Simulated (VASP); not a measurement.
A convergence study with VASP on BAs (zinc blende): one setting is varied, all else stays as given below, so the limit is that of these other settings.

```
AsB
1.0
    0.00000     2.39000     2.39000
    2.39000     0.00000     2.39000
    2.39000     2.39000     0.00000
B As
1 1
Cartesian
  0.00000   0.00000   0.00000
  1.19500   1.19500   1.19500
```

Method: LDA (Ceperley-Alder, Perdew-Zunger), VASP's LDA PAW potentials (set 64) (plane waves; VASP 6.6.1). The tightest run used: 700 eV cut-off, 19×19×19 Γ-centred mesh, Gaussian smearing of 0.050 eV, potentials B As.

```
setting     E (eV/atom)  pressure (GPa)  irreducible k-points
----------  -----------  --------------  --------------------
1×1×1 mesh       4.8714          101.30                     1
2×2×2 mesh      -5.0078            8.17                     3
3×3×3 mesh      -6.1401           -1.11                     4
4×4×4 mesh      -6.3710           -2.78                     8
5×5×5 mesh      -6.4326           -3.19                    10
6×6×6 mesh      -6.4512           -3.30                    16
```

Problem. These are the cheaper rows. Estimate the results at 19×19×19 mesh, and how far the last row shown lies from them.

Solution. 
```
quantity        tightest run  last row shown is off by
--------------  ------------  ------------------------
E (eV/atom)          -6.4609                    0.0096
pressure (GPa)         -3.33                      0.03
```

The compound is BAs in the zinc blende structure. The cell was not relaxed at this level.
